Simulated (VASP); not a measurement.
# Ca3La (Pm-3m) in VASP: notebook

Ca3La is run at these levels: PBEsol; tasks: single point.

Program: VASP 6.6.1. These are calculated values, not measurements. Logs are shortened: lines on timing, memory, paths and dates and some standing lists are left out, and cuts for length are marked.

## Step 1: The cell of the first run

The structure is cubic, space group Pm-3m (No. 221). The conventional cell has a = 5.393 Å, b = 5.393 Å, c = 5.393 Å, α = 90.00°, β = 90.00°, γ = 90.00°. Within 5.0 Å of La (site symmetry m-3m) lie 12 Ca at 3.81 Å. Ca (site symmetry 4/mmm) has 4 La at 3.81 Å and 8 Ca at 3.81 Å within 5.0 Å.

## Step 2: Single point, PBEsol

INCAR

```
PREC = Accurate
ENCUT = 520
EDIFF = 1E-7
ISMEAR = 1
SIGMA = 0.05
LREAL = False
LASPH = True
NELM = 100
ALGO = Normal
ISIF = 2
LWAVE = False
LCHARG = True
GGA = PS
LELF = True
LVHAR = True
NBANDS = 28
```

KPOINTS

```
Automatic mesh
0
Gamma
  3 3 3
```

POSCAR

```
Ca3La
1.0
    5.3930472368      0.0000000000      0.0000000000
    0.0000000000      5.3930472368      0.0000000000
    0.0000000000      0.0000000000      5.3930472368
La Ca
1 3
Direct
    0.0000000000      0.0000000000      0.0000000000
    0.0000000000      0.5000000000      0.5000000000
    0.5000000000      0.0000000000      0.5000000000
    0.5000000000      0.5000000000      0.0000000000
```

Potentials or basis: VASP PAW PBE potentials, release 64 (La, Ca_sv).

Launch:

```sh
> cat potpaw_PBE.64/La/POTCAR potpaw_PBE.64/Ca_sv/POTCAR > POTCAR
> mpirun -np 1 vasp_std > vasp.out
```

OUTCAR:

```text
PREC = Accurate
   ENCUT = 520
   EDIFF = 1E-7
   ISMEAR = 1
   LREAL = False
   LASPH = True
   NELM = 100
   ISIF = 2
   GGA = PS

 ion  position               nearest neighbor table
   1  0.000  0.000  0.000-
   2  0.000  0.500  0.500-
   3  0.500  0.000  0.500-
   4  0.500  0.500  0.000-

  LATTYP: Found a simple cubic cell.
 ALAT       =     5.3930472368

  Lattice vectors:

 A1 = (   5.3930472368,   0.0000000000,   0.0000000000)
 A2 = (   0.0000000000,   5.3930472368,   0.0000000000)
 A3 = (   0.0000000000,   0.0000000000,   5.3930472368)

Analysis of symmetry for initial positions (statically):
=====================================================================
 Subroutine PRICEL returns:
 Original cell was already a primitive cell.

 Routine SETGRP: Setting up the symmetry group for a
 simple cubic supercell.

 Subroutine GETGRP returns: Found 48 space group operations
 (whereof 48 operations were pure point group operations)
 out of a pool of 48 trial point group operations.

The static configuration has the point symmetry O_h .

Analysis of symmetry for dynamics (positions and initial velocities):
=====================================================================
 Subroutine PRICEL returns:
 Original cell was already a primitive cell.

 Routine SETGRP: Setting up the symmetry group for a
 simple cubic supercell.

 Subroutine GETGRP returns: Found 48 space group operations
 (whereof 48 operations were pure point group operations)
 out of a pool of 48 trial point group operations.

The dynamic configuration has the point symmetry O_h .

 Subroutine INISYM returns: Found 48 space group operations
 (whereof 48 operations are pure point group operations),
 and found     1 'primitive' translations

----------------------------------------------------------------------------------------

                                     Primitive cell

  volume of cell :     156.8566

  direct lattice vectors                    reciprocal lattice vectors
[... 62 lines left out ...]
   ISTART =      0    job   : 0-new  1-cont  2-samecut
   ICHARG =      2    charge: 1-file 2-atom 10-const
   ISPIN  =      1    spin polarized calculation?
   LNONCOLLINEAR =      F non collinear calculations
   LSORBIT =      F    spin-orbit coupling
   LASPH  =      T    aspherical Exc in radial PAW
   ENCUT  =  520.0 eV  38.22 Ry    6.18 a.u.  10.03 10.03 10.03*2*pi/ulx,y,z
   NELM   =    100;   NELMIN=  2; NELMDL= -5     # of ELM steps
   EDIFF  = 0.1E-06   stopping-criterion for ELM
   LREAL  =      F    real-space projection
   EDIFFG = 0.1E-05   stopping-criterion for IOM
   NSW    =      0    number of steps for IOM
   IBRION =     -1    ionic relax: 0-MD 1-quasi-New 2-CG
   NFREE  =      0    steps in history (QN), initial steepest desc. (CG)
   ISIF   =      2    stress and relaxation
   ISYM   =      2    0-nonsym 1-usesym 2-fastsym
   POTIM  = 0.5000    time-step for ionic-motion
   TEBEG  =    0.0;   TEEND  =   0.0 temperature during run
   PSTRESS=    0.0 pullay stress
   NELECT =      41.0000    total number of electrons
   NUPDOWN=      -1.0000    fix difference up-down
   EMIN   =  10.00;   EMAX   =-10.00  energy-range for DOS
   EFERMI =   0.00;   METHOD = LEGACY
   ISMEAR =     1;   SIGMA  =   0.05  broadening in eV -4-tet -1-fermi 0-gaus
   EFERMI_NEDOS =   21; number of points for ismear=-14 and -15
   IALGO  =     38    algorithm
   IMIX   =      4    mixing-type and parameters
     AMIX     =   0.40;   BMIX     =  1.00
     AMIX_MAG =   1.60;   BMIX_MAG =  1.00
  volume/ion in A,a.u.               =      39.21       264.63
  Fermi-wavevector in a.u.,A,eV,Ry     =   1.046731  1.978035 14.907175  1.095646
  Thomas-Fermi vector in A             =   2.181582
   LORBIT       =      0    0 simple, 1 ext, 2 COOP (PROOUT), +10 PAW based schemes
   GGA     = PS    functional components
   LHFCALC =     F    Hartree Fock is set to
   AEXX    =    0.0000 exact exchange contribution
   IVDW    =     0    specifies the selected vdW correction
   LEPSILON=     F    determine dielectric tensor
   LRPA    =     F    only Hartree local field effects (RPA)
 non-spin polarized calculation
 Methfessel and Paxton  Order N= 1 SIGMA  =   0.05
  energy-cutoff  :      520.00
  volume of cell :      156.86
 maximum number of plane-waves:      4220
   NGX = 21   NGY = 21   NGZ = 21

 number of electron      41.0000000 magnetization

 Free energy of the ion-electron system (eV)
  ---------------------------------------------------
  ext. energy  EPLUGINS =         0.00000000
  ---------------------------------------------------
  free energy    TOTEN  =       -11.13945225 eV

  energy without entropy =      -11.13815325  energy(sigma->0) =      -11.13901925

 E-fermi :   3.5231     XC(G=0):  -8.4119

 val. band max:        3.4997865664   @ k =   0.3333   0.0000   0.0000
 cond. band min:       3.5617252279   @ k =   0.3333   0.3333   0.3333
 fundamental gap:      0.0619386616
 Fermi energy:         3.5230775637

 k-point     1 :       0.0000    0.0000    0.0000
  band No.  band energies     occupation
      1     -37.9581      2.00000
      2     -37.9381      2.00000
      3     -37.9381      2.00000
      4     -29.8884      2.00000
      5     -19.1048      2.00000
      6     -19.1048      2.00000
[... 113 lines left out ...]
     27       4.6941      0.00000
     28       4.7162      0.00000

------------------------ aborting loop because EDIFF is reached ----------------------------------------

  FORCE on cell =-STRESS in cart. coord.  units (eV):
  Direction    XX          YY          ZZ          XY          YZ          ZX
  --------------------------------------------------------------------------------------
  -------------------------------------------------------------------------------------
  Total       -0.0365581     -0.0365581     -0.0365581      0.0000000     -0.0000000      0.0000000
  in kB       -0.3734152     -0.3734152     -0.3734152      0.0000000     -0.0000000      0.0000000
  external PRESSURE =      -0.3734152 kB  Pullay stress =       0.0000000 kB

 VOLUME and BASIS-vectors are now :
 -----------------------------------------------------------------------------
  energy-cutoff  :      520.00
  volume of cell :      156.86
      direct lattice vectors                 reciprocal lattice vectors
     5.393047237  0.000000000  0.000000000     0.185423928  0.000000000  0.000000000
     0.000000000  5.393047237  0.000000000     0.000000000  0.185423928  0.000000000
     0.000000000  0.000000000  5.393047237     0.000000000  0.000000000  0.185423928

 POSITION                                       TOTAL-FORCE (eV/Angst)
 -----------------------------------------------------------------------------------
      0.00000      0.00000      0.00000         0.000000      0.000000      0.000000
      0.00000      2.69652      2.69652         0.000000      0.000000      0.000000
      2.69652      0.00000      2.69652         0.000000      0.000000      0.000000
      2.69652      2.69652      0.00000         0.000000      0.000000      0.000000
 -----------------------------------------------------------------------------------
    total drift:                                0.000000      0.000000     -0.000000

  FREE ENERGIE OF THE ION-ELECTRON SYSTEM (eV)
  ---------------------------------------------------
  free  energy   TOTEN  =       -11.1394522496 eV

  energy  without entropy=      -11.1381532479  energy(sigma->0) =      -11.13901925
```

stdout:

```text
POSCAR found type information on POSCAR LaCa
 POSCAR found :  2 types and       4 ions
 scaLAPACK will be used
 -----------------------------------------------------------------------------
|                                                                             |
|                                                                             |
|     You enforced a specific xc type in the INCAR file but a different       |
|     I HOPE YOU KNOW WHAT YOU ARE DOING!                                     |
|                                                                             |
 -----------------------------------------------------------------------------

 LDA part: xc-table for (Slater+PW92), standard interpolation
 POSCAR, INCAR and KPOINTS ok, starting setup
 FFT: planning ... GRIDC
 FFT: planning ... GRID_SOFT
 FFT: planning ... GRID
 WAVECAR not read
 entering main loop
```

It took 48 s on 1 thread of AMD EPYC 7R13, shared host; peak memory 0.21 GiB.

Results:

```
Free energy            : -11.1395 eV
Pressure               : 0.0 GPa
Band gap on the k mesh : zero (an odd number of electrons rules out a gap without spin polarisation)
```

Caveat: the k points lie up to 0.39 Å⁻¹ apart, too coarse for converged energies and pressures of a metal; the PAW data sets were made with another functional, which shifts forces and pressure a little; spin-orbit coupling is left out, which moves the levels of the heavy elements.

(Continued in part 2 of 2.)

The gap in the log of VASP goes by the Fermi energy; the results here count the filled bands.